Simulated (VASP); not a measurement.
Calculation: PBE GGA, VASP's PBE PAW potentials (set 64) (plane waves; VASP).

A VASP calculation is set up with these files.

### INCAR
```
! general
SYSTEM   =  Al32O48
PREC     =  Normal
ENCUT    =  400   ! plane-wave cut-off (eV)
LREAL    =  Auto   ! projection in real space or not
LASPH    =  .True.   ! aspherical one-centre terms
SYMPREC  =  1E-4

! electronic loop
EDIFF    =  1E-5   ! SCF stop (eV)
NELM     =  100   ! most electronic steps
NELMIN   =  4
ALGO     =  Fast   ! Davidson, then RMM-DIIS

! smearing
ISMEAR   =  0   ! Gaussian
SIGMA    =  0.05

! functional
GGA      =  PE

! ions
IBRION   =  2   ! conjugate gradients
NSW      =  60   ! most ionic steps
ISIF     =  2   ! forces and stress, cell fixed
EDIFFG   =  -0.03

! output
LWAVE    =  .True.
LCHARG   =  .False.
```

**KPOINTS**
```
Automatic mesh
0
Gamma
1 1 1
0 0 0
```

**POSCAR**
```
Al32O48
1
    4.8050300000     2.7741860000     8.7441660000
   -4.8050300000     2.7741860000     8.7441660000
    0.0000000000    -5.5483700000     8.7441660000
Al O
32 48
Direct
  0.0739500000   0.0739500000   0.0739500000
  0.4260500000   0.4260500000   0.4260500000
  0.1760500000   0.1760500000   0.1760500000
  0.3239500000   0.3239500000   0.3239500000
  0.0739500000   0.0739500000   0.5739500000
  0.4260500000   0.4260500000   0.9260500000
  0.1760500000   0.1760500000   0.6760500000
  0.3239500000   0.3239500000   0.8239500000
  0.0739500000   0.5739500000   0.0739500000
  0.4260500000   0.9260500000   0.4260500000
  0.1760500000   0.6760500000   0.1760500000
  0.3239500000   0.8239500000   0.3239500000
  0.0739500000   0.5739500000   0.5739500000
  0.4260500000   0.9260500000   0.9260500000
  0.1760500000   0.6760500000   0.6760500000
  0.3239500000   0.8239500000   0.8239500000
  0.5739500000   0.0739500000   0.0739500000
  0.9260500000   0.4260500000   0.4260500000
  0.6760500000   0.1760500000   0.1760500000
  0.8239500000   0.3239500000   0.3239500000
  0.5739500000   0.0739500000   0.5739500000
  0.9260500000   0.4260500000   0.9260500000
  0.6760500000   0.1760500000   0.6760500000
  0.8239500000   0.3239500000   0.8239500000
  0.5739500000   0.5739500000   0.0739500000
  0.9260500000   0.9260500000   0.4260500000
  0.6760500000   0.6760500000   0.1760500000
  0.8239500000   0.8239500000   0.3239500000
  0.5739500000   0.5739500000   0.5739500000
  0.9260500000   0.9260500000   0.9260500000
  0.6760500000   0.6760500000   0.6760500000
  0.8239500000   0.8239500000   0.8239500000
  0.4719300000   0.2780700000   0.1250000000
  0.0280700000   0.2219300000   0.3750000000
  0.1250000000   0.4719300000   0.2780700000
  0.3750000000   0.0280700000   0.2219300000
  0.2780700000   0.1250000000   0.4719300000
  0.2219300000   0.3750000000   0.0280700000
  0.4719300000   0.2780700000   0.6250000000
  0.0280700000   0.2219300000   0.8750000000
  0.1250000000   0.4719300000   0.7780700000
  0.3750000000   0.0280700000   0.7219300000
  0.2780700000   0.1250000000   0.9719300000
  0.2219300000   0.3750000000   0.5280700000
  0.4719300000   0.7780700000   0.1250000000
  0.0280700000   0.7219300000   0.3750000000
  0.1250000000   0.9719300000   0.2780700000
  0.3750000000   0.5280700000   0.2219300000
  0.2780700000   0.6250000000   0.4719300000
  0.2219300000   0.8750000000   0.0280700000
  0.4719300000   0.7780700000   0.6250000000
  0.0280700000   0.7219300000   0.8750000000
  0.1250000000   0.9719300000   0.7780700000
  0.3750000000   0.5280700000   0.7219300000
  0.2780700000   0.6250000000   0.9719300000
  0.2219300000   0.8750000000   0.5280700000
  0.9719300000   0.2780700000   0.1250000000
  0.5280700000   0.2219300000   0.3750000000
  0.6250000000   0.4719300000   0.2780700000
  0.8750000000   0.0280700000   0.2219300000
  0.7780700000   0.1250000000   0.4719300000
  0.7219300000   0.3750000000   0.0280700000
  0.9719300000   0.2780700000   0.6250000000
  0.5280700000   0.2219300000   0.8750000000
  0.6250000000   0.4719300000   0.7780700000
  0.8750000000   0.0280700000   0.7219300000
  0.7780700000   0.1250000000   0.9719300000
  0.7219300000   0.3750000000   0.5280700000
  0.9719300000   0.7780700000   0.1250000000
  0.5280700000   0.7219300000   0.3750000000
  0.6250000000   0.9719300000   0.2780700000
  0.8750000000   0.5280700000   0.2219300000
  0.7780700000   0.6250000000   0.4719300000
  0.7219300000   0.8750000000   0.0280700000
  0.9719300000   0.7780700000   0.6250000000
  0.5280700000   0.7219300000   0.8750000000
  0.6250000000   0.9719300000   0.7780700000
  0.8750000000   0.5280700000   0.7219300000
  0.7780700000   0.6250000000   0.9719300000
  0.7219300000   0.8750000000   0.5280700000
```

POTCAR, in this order: Al O (PBE.64 set). Program: vasp_gam.

The resulting files:

**OSZICAR**
```
       N       E                     dE             d eps       ncg     rms          rms(c)
DAV:   1     0.357076176257E+04    0.35708E+04   -0.19562E+05   468   0.134E+03
DAV:   2    -0.291705159580E+03   -0.38625E+04   -0.37108E+04   648   0.366E+02
DAV:   3    -0.654788339362E+03   -0.36308E+03   -0.36082E+03   531   0.119E+02
DAV:   4    -0.661696250274E+03   -0.69079E+01   -0.68899E+01   549   0.174E+01
DAV:   5    -0.661781466120E+03   -0.85216E-01   -0.85132E-01   531   0.197E+00    0.484E+01
RMM:   6    -0.597564271199E+03    0.64217E+02   -0.26215E+02   468   0.300E+01    0.151E+01
RMM:   7    -0.598967414942E+03   -0.14031E+01   -0.23863E+01   468   0.837E+00    0.986E+00
RMM:   8    -0.599148143788E+03   -0.18073E+00   -0.20167E+00   468   0.386E+00    0.107E+00
RMM:   9    -0.599182377145E+03   -0.34233E-01   -0.38934E-01   470   0.119E+00    0.721E-01
RMM:  10    -0.599220295463E+03   -0.37918E-01   -0.28571E-01   468   0.104E+00    0.110E+00
RMM:  11    -0.599196651133E+03    0.23644E-01   -0.68262E-02   468   0.543E-01    0.204E-01
RMM:  12    -0.599197421284E+03   -0.77015E-03   -0.19045E-02   468   0.287E-01    0.102E-01
RMM:  13    -0.599197460634E+03   -0.39350E-04   -0.18452E-03   468   0.880E-02    0.485E-02
RMM:  14    -0.599197627043E+03   -0.16641E-03   -0.82537E-04   480   0.473E-02    0.822E-02
RMM:  15    -0.599197474446E+03    0.15260E-03   -0.43774E-04   468   0.405E-02    0.282E-02
RMM:  16    -0.599197474622E+03   -0.17681E-06   -0.69274E-05   419   0.173E-02
   1 F= -.59919747E+03 E0= -.59919747E+03  d E =-.599197E+03
       N       E                     dE             d eps       ncg     rms          rms(c)
DAV:   1    -0.599197479242E+03   -0.47964E-05   -0.22270E+00   576   0.365E+00    0.235E-01
RMM:   2    -0.599201704701E+03   -0.42255E-02   -0.51013E-02   468   0.504E-01    0.114E-01
RMM:   3    -0.599201539558E+03    0.16514E-03   -0.33131E-03   468   0.142E-01    0.744E-02
RMM:   4    -0.599201361601E+03    0.17796E-03   -0.10931E-03   468   0.690E-02    0.140E-02
RMM:   5    -0.599201375550E+03   -0.13950E-04   -0.13229E-04   478   0.252E-02    0.994E-03
RMM:   6    -0.599201378559E+03   -0.30084E-05   -0.20314E-05   288   0.950E-03
   2 F= -.59920138E+03 E0= -.59920138E+03  d E =-.390394E-02
```

**OUTCAR**
```
------------------------ aborting loop because EDIFF is reached ----------------------------------------
  FORCE on cell =-STRESS in cart. coord.  units (eV):
  Direction    XX          YY          ZZ          XY          YZ          ZX
  --------------------------------------------------------------------------------------
  Total      -26.1825517    -26.1825511    -28.2367419      0.0000000     -0.0000022     -0.0000000
  in kB      -59.9820539    -59.9820526    -64.6880332      0.0000000     -0.0000049     -0.0000000
  external PRESSURE =     -61.5507132 kB  Pullay stress =       0.0000000 kB
  volume of cell :      699.36
      direct lattice vectors                 reciprocal lattice vectors
     4.805030000  2.774186000  8.744166000     0.104057623  0.060077697  0.038120650
    -4.805030000  2.774186000  8.744166000    -0.104057623  0.060077697  0.038120650
     0.000000000 -5.548370000  8.744166000     0.000000000 -0.120155395  0.038120664
 POSITION                                       TOTAL-FORCE (eV/Angst)
 -----------------------------------------------------------------------------------
      0.00000      0.00000      1.93871        -0.000000      0.000000      0.002246
      0.00000      0.00000     11.17754        -0.000000     -0.000000     -0.002246
      0.00000      0.00000      4.61942        -0.000000     -0.000000     -0.002246
      0.00000      0.00000      8.49683        -0.000000      0.000000      0.002246
      0.00000     -2.77418      6.31079        -0.000000      0.000000      0.002246
      0.00000     -2.77418     15.54963        -0.000000     -0.000000     -0.002246
      0.00000     -2.77418      8.99150        -0.000000     -0.000000     -0.002246
      0.00000     -2.77418     12.86891        -0.000000      0.000000      0.002246
     -2.40251      1.38709      6.31079        -0.000000      0.000000      0.002246
     -2.40252      1.38709     15.54963        -0.000000     -0.000000     -0.002246
     -2.40252      1.38709      8.99150        -0.000000     -0.000000     -0.002246
     -2.40251      1.38709     12.86891        -0.000000      0.000000      0.002246
     -2.40251     -1.38709     10.68287        -0.000000      0.000000      0.002246
     -2.40252     -1.38709     19.92171        -0.000000     -0.000000     -0.002246
     -2.40252     -1.38709     13.36358        -0.000000     -0.000000     -0.002246
     -2.40251     -1.38709     17.24100        -0.000000      0.000000      0.002246
      2.40251      1.38709      6.31079        -0.000000      0.000000      0.002246
      2.40252      1.38709     15.54963        -0.000000     -0.000000     -0.002246
      2.40252      1.38709      8.99150        -0.000000     -0.000000     -0.002246
      2.40251      1.38709     12.86891        -0.000000      0.000000      0.002246
      2.40251     -1.38709     10.68287        -0.000000      0.000000      0.002246
      2.40252     -1.38709     19.92171        -0.000000     -0.000000     -0.002246
      2.40252     -1.38709     13.36358        -0.000000     -0.000000     -0.002246
      2.40251     -1.38709     17.24100        -0.000000      0.000000      0.002246
      0.00000      2.77419     10.68287        -0.000000      0.000000      0.002246
      0.00000      2.77419     19.92171        -0.000000     -0.000000     -0.002246
      0.00000      2.77419     13.36358        -0.000000     -0.000000     -0.002246
      0.00000      2.77419     17.24100        -0.000000      0.000000      0.002246
      0.00000      0.00000     15.05496        -0.000000      0.000000      0.002246
      0.00000      0.00000     24.29379        -0.000000     -0.000000     -0.002246
      0.00000      0.00000     17.73567        -0.000000     -0.000000     -0.002246
      0.00000      0.00000     21.61308        -0.000000      0.000000      0.002246
      0.92872      1.38709      7.65115         0.006105      0.000000     -0.000000
     -0.92872     -1.38709      5.46510        -0.006105      0.000000     -0.000000
     -1.66562      0.11075      7.65115        -0.003052      0.005287     -0.000000
      1.66562     -0.11075      5.46510         0.003052     -0.005287     -0.000000
      0.73690     -1.49784      7.65115        -0.003052     -0.005287     -0.000000
     -0.73690      1.49784      5.46510         0.003052      0.005287     -0.000000
      0.92872     -1.38709     12.02323         0.006105      0.000000     -0.000000
     -0.92872     -4.16128      9.83719        -0.006105      0.000000     -0.000000
     -1.66562     -2.66344     12.02323        -0.003052      0.005287     -0.000000
      1.66562     -2.88493      9.83719         0.003052     -0.005287     -0.000000
      0.73690     -4.27203     12.02323        -0.003052     -0.005287     -0.000000
     -0.73690     -1.27634      9.83719         0.003052      0.005287     -0.000000
     -1.47379      2.77419     12.02323         0.006105      0.000000     -0.000000
     -3.33124      0.00000      9.83719        -0.006105      0.000000     -0.000000
     -4.06813      1.49784     12.02323        -0.003052      0.005287     -0.000000
     -0.73690      1.27634      9.83719         0.003052     -0.005287     -0.000000
     -1.66562     -0.11075     12.02323        -0.003052     -0.005287     -0.000000
     -3.13941      2.88494      9.83719         0.003052      0.005287     -0.000000
     -1.47379      0.00000     16.39531         0.006105      0.000000     -0.000000
     -3.33124     -2.77418     14.20927        -0.006105      0.000000     -0.000000
     -4.06813     -1.27634     16.39531        -0.003052      0.005287     -0.000000
     -0.73690     -1.49784     14.20927         0.003052     -0.005287     -0.000000
     -1.66562     -2.88493     16.39531        -0.003052     -0.005287     -0.000000
     -3.13941      0.11075     14.20927         0.003052      0.005287     -0.000000
      3.33124      2.77419     12.02323         0.006105      0.000000     -0.000000
      1.47379      0.00000      9.83719        -0.006105      0.000000     -0.000000
      0.73690      1.49784     12.02323        -0.003052      0.005287     -0.000000
      4.06813      1.27634      9.83719         0.003052     -0.005287     -0.000000
      3.13941     -0.11075     12.02323        -0.003052     -0.005287     -0.000000
      1.66562      2.88494      9.83719         0.003052      0.005287     -0.000000
      3.33124      0.00000     16.39531         0.006105      0.000000     -0.000000
      1.47379     -2.77418     14.20927        -0.006105      0.000000     -0.000000
      0.73690     -1.27634     16.39531        -0.003052      0.005287     -0.000000
      4.06813     -1.49784     14.20927         0.003052     -0.005287     -0.000000
      3.13941     -2.88493     16.39531        -0.003052     -0.005287     -0.000000
      1.66562      0.11075     14.20927         0.003052      0.005287     -0.000000
      0.92872      4.16128     16.39531         0.006105      0.000000     -0.000000
     -0.92872      1.38709     14.20927        -0.006105      0.000000     -0.000000
     -1.66562      2.88494     16.39531        -0.003052      0.005287     -0.000000
      1.66562      2.66344     14.20927         0.003052     -0.005287     -0.000000
      0.73690      1.27634     16.39531        -0.003052     -0.005287     -0.000000
     -0.73690      4.27203     14.20927         0.003052      0.005287     -0.000000
      0.92872      1.38709     20.76739         0.006105      0.000000     -0.000000
     -0.92872     -1.38709     18.58135        -0.006105      0.000000     -0.000000
     -1.66562      0.11075     20.76739        -0.003052      0.005287     -0.000000
      1.66562     -0.11075     18.58135         0.003052     -0.005287     -0.000000
      0.73690     -1.49784     20.76739        -0.003052     -0.005287     -0.000000
     -0.73690      1.49784     18.58135         0.003052      0.005287     -0.000000
 -----------------------------------------------------------------------------------
    total drift:                               -0.000000     -0.000000      0.000000
  FREE ENERGIE OF THE ION-ELECTRON SYSTEM (eV)
  ---------------------------------------------------
  free  energy   TOTEN  =      -599.2013785585 eV

  energy  without entropy=     -599.2013785585  energy(sigma->0) =     -599.20137856

 reached required accuracy - stopping structural energy minimisation
```
(Selected blocks of OUTCAR.)

### CONTCAR
```
Al32O48
   1.00000000000000
     4.8050300000000004    2.7741859999999998    8.7441659999999999
    -4.8050300000000004    2.7741859999999998    8.7441659999999999
     0.0000000000000000   -5.5483700000000002    8.7441659999999999
  Al              O
    32    48
Direct
     0.0739047749919169    0.0739047749919169    0.0739047749919169
     0.4260952250080831    0.4260952250080831    0.4260952250080831
     0.1760952250080831    0.1760952250080831    0.1760952250080831
     0.3239047749919169    0.3239047749919169    0.3239047749919169
     0.0739047749919169    0.0739047749919169    0.5739047749919097
     0.4260952250080831    0.4260952250080831    0.9260952250080903
     0.1760952250080831    0.1760952250080831    0.6760952250080903
     0.3239047749919169    0.3239047749919169    0.8239047749919097
     0.0739047749919169    0.5739047749919097    0.0739047749919169
     0.4260952250080831    0.9260952250080903    0.4260952250080831
     0.1760952250080831    0.6760952250080903    0.1760952250080831
     0.3239047749919169    0.8239047749919097    0.3239047749919169
     0.0739047749919169    0.5739047749919097    0.5739047749919097
     0.4260952250080831    0.9260952250080903    0.9260952250080903
     0.1760952250080831    0.6760952250080903    0.6760952250080903
     0.3239047749919169    0.8239047749919097    0.8239047749919097
     0.5739047749919097    0.0739047749919169    0.0739047749919169
     0.9260952250080903    0.4260952250080831    0.4260952250080831
     0.6760952250080903    0.1760952250080831    0.1760952250080831
     0.8239047749919097    0.3239047749919169    0.3239047749919169
     0.5739047749919097    0.0739047749919169    0.5739047749919097
     0.9260952250080903    0.4260952250080831    0.9260952250080903
     0.6760952250080903    0.1760952250080831    0.6760952250080903
     0.8239047749919097    0.3239047749919169    0.8239047749919097
     0.5739047749919097    0.5739047749919097    0.0739047749919169
     0.9260952250080903    0.9260952250080903    0.4260952250080831
     0.6760952250080903    0.6760952250080903    0.1760952250080831
     0.8239047749919097    0.8239047749919097    0.3239047749919169
     0.5739047749919097    0.5739047749919097    0.5739047749919097
     0.9260952250080903    0.9260952250080903    0.9260952250080903
     0.6760952250080903    0.6760952250080903    0.6760952250080903
     0.8239047749919097    0.8239047749919097    0.8239047749919097
     0.4716404239719466    0.2783595760280534    0.1250000000000000
     0.0283595760280534    0.2216404239719466    0.3750000000000000
     0.1250000000000000    0.4716404239719466    0.2783595760280534
     0.3750000000000000    0.0283595760280534    0.2216404239719466
     0.2783595760280534    0.1250000000000000    0.4716404239719466
     0.2216404239719466    0.3750000000000000    0.0283595760280534
     0.4716404239719466    0.2783595760280534    0.6250000000000000
     0.0283595760280534    0.2216404239719466    0.8750000000000000
     0.1250000000000000    0.4716404239719466    0.7783595760280534
     0.3750000000000000    0.0283595760280534    0.7216404239719466
     0.2783595760280534    0.1250000000000000    0.9716404239719466
     0.2216404239719466    0.3750000000000000    0.5283595760280534
     0.4716404239719466    0.7783595760280534    0.1250000000000000
     0.0283595760280534    0.7216404239719466    0.3750000000000000
     0.1250000000000000    0.9716404239719466    0.2783595760280534
     0.3750000000000000    0.5283595760280534    0.2216404239719466
     0.2783595760280534    0.6250000000000000    0.4716404239719466
     0.2216404239719466    0.8750000000000000    0.0283595760280534
     0.4716404239719466    0.7783595760280534    0.6250000000000000
     0.0283595760280534    0.7216404239719466    0.8750000000000000
     0.1250000000000000    0.9716404239719466    0.7783595760280534
     0.3750000000000000    0.5283595760280534    0.7216404239719466
     0.2783595760280534    0.6250000000000000    0.9716404239719466
     0.2216404239719466    0.8750000000000000    0.5283595760280534
     0.9716404239719466    0.2783595760280534    0.1250000000000000
     0.5283595760280534    0.2216404239719466    0.3750000000000000
     0.6250000000000000    0.4716404239719466    0.2783595760280534
     0.8750000000000000    0.0283595760280534    0.2216404239719466
     0.7783595760280534    0.1250000000000000    0.4716404239719466
     0.7216404239719466    0.3750000000000000    0.0283595760280534
     0.9716404239719466    0.2783595760280534    0.6250000000000000
     0.5283595760280534    0.2216404239719466    0.8750000000000000
     0.6250000000000000    0.4716404239719466    0.7783595760280534
     0.8750000000000000    0.0283595760280534    0.7216404239719466
     0.7783595760280534    0.1250000000000000    0.9716404239719466
     0.7216404239719466    0.3750000000000000    0.5283595760280534
     0.9716404239719466    0.7783595760280534    0.1250000000000000
     0.5283595760280534    0.7216404239719466    0.3750000000000000
     0.6250000000000000    0.9716404239719466    0.2783595760280534
     0.8750000000000000    0.5283595760280534    0.2216404239719466
     0.7783595760280534    0.6250000000000000    0.4716404239719466
     0.7216404239719466    0.8750000000000000    0.0283595760280534
     0.9716404239719466    0.7783595760280534    0.6250000000000000
     0.5283595760280534    0.7216404239719466    0.8750000000000000
     0.6250000000000000    0.9716404239719466    0.7783595760280534
     0.8750000000000000    0.5283595760280534    0.7216404239719466
     0.7783595760280534    0.6250000000000000    0.9716404239719466
     0.7216404239719466    0.8750000000000000    0.5283595760280534
```

At this cut-off the stress carries a Pulay error, which pulls relaxed volumes low. The supercell is sampled at Γ alone, which is coarse: total energies, pressure and levels can be off, energies of defects by several tenths of an eV.

The cell is a 2×2×2 supercell of the primitive cell of corundum (α-Al2O3), the stable phase of alumina.
